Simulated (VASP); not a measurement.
# What a wider vacuum (Å) costs: excited state by fixed occupations

VASP 6.6.1. In each row only this setting changes. Both runs of a row used the same kind of processor and as many cores (4) on a shared host; rows can differ in both.

| Material | Functional | Atoms | Vacuum (Å), loosest | Time (s) | Vacuum (Å), tightest | Time (s) | Ratio |
|---|---|---|---|---|---|---|---|
| F₂ (molecule in box) | LDA | 2 | 6 | 5.4 | 12 | 32 | 6.0 |
| Li₂ (molecule in box) | LDA | 2 | 6 | 5.2 | 12 | 36 | 6.9 |
| CH₂BrF (molecule in box) | LDA | 5 | 6 | 11 | 12 | 51 | 4.6 |
| CH₂IBr (molecule in box) | PBE | 5 | 6 | 12 | 12 | 52 | 4.2 |
| CH₂IF (molecule in box) | PBE | 5 | 6 | 13 | 12 | 60 | 4.6 |
| CHBrClF (molecule in box) | PBE | 5 | 6 | 21 | 12 | 104 | 4.9 |
| WO₃ (molecule in box) | PBE | 4 | 6 | 24 | 12 | 180 | 7.6 |
| BHF₂ (molecule in box) | r2SCAN | 4 | 6 | 31 | 12 | 196 | 6.4 |
| C₂H₂S (molecule in box) | r2SCAN | 5 | 6 | 40 | 12 | 201 | 5.0 |

The tightest run takes 4.2 to 7.6 times as long as the loosest, 5.0 times in the median. These times include fixed costs, such as the start and steps that the setting doesn't touch.
